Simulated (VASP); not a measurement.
All values below come from PBE GGA, VASP's PBE PAW potentials (set 64) (plane waves; VASP).

A VASP calculation is set up with these files.

KPOINTS:
```
Automatic mesh
0
Gamma
10 10 10
0 0 0
```

**POSCAR**
```
ZrCu
1
    3.2526600000     0.0000000000     0.0000000000
    0.0000000000     3.2526600000     0.0000000000
    0.0000000000     0.0000000000     3.2526600000
Zr Cu
1 1
Direct
  0.5000000000   0.5000000000   0.5000000000
  0.0000000000   0.0000000000   0.0000000000
```

### INCAR
```
# general
SYSTEM  = ZrCu
PREC    = Accurate
ENCUT   = 400
LREAL   = .FALSE.
LASPH   = .TRUE.
ADDGRID = .TRUE.

# electronic loop
EDIFF   = 1E-6
NELM    = 100
ALGO    = Normal
LMAXMIX = 4

# smearing
ISMEAR  = 1
SIGMA   = 0.1

# functional
GGA     = PE

# ions
ISIF    = 2

# output
LWAVE   = .FALSE.
LCHARG  = .FALSE.
```

POTCAR, in this order: Zr_sv Cu (PBE.64 set). Program: vasp_std.

Problem. Estimate the energy per atom (σ→0), pressure.

Solution. 
```
Property                       Result
---------------------  --------------
energy per atom (σ→0)  -6.238 eV/atom
pressure                     1.92 GPa
```

OSZICAR:
```
...
DAV:   9    -0.124716173662E+02    0.27128E+00   -0.12364E+00  2449   0.248E+01    0.650E-01
DAV:  10    -0.124791900089E+02   -0.75726E-02   -0.67568E-02  2533   0.343E+00    0.624E-01
DAV:  11    -0.124766350867E+02    0.25549E-02   -0.14894E-02  1890   0.276E+00    0.123E-01
DAV:  12    -0.124765821251E+02    0.52962E-04   -0.66740E-04  2743   0.300E-01    0.450E-02
DAV:  13    -0.124765691795E+02    0.12946E-04   -0.34453E-05  2756   0.109E-01    0.234E-02
DAV:  14    -0.124765593606E+02    0.98189E-05   -0.26404E-05  2644   0.115E-01    0.585E-03
DAV:  15    -0.124765592578E+02    0.10283E-06   -0.15601E-06  1160   0.160E-02
   1 F= -.12476559E+02 E0= -.12476950E+02  d E =0.117289E-02
```

The structure comes from a computed database's ZrCu entry (Pm-3m); how it stands against other phases isn't given here. The cell was not relaxed at this level. The run is one of a series of settings (ADDGRID = .TRUE. against the base run), some of them coarse on purpose. The electron count is odd and the run is not spin-polarised, which forces a metal.
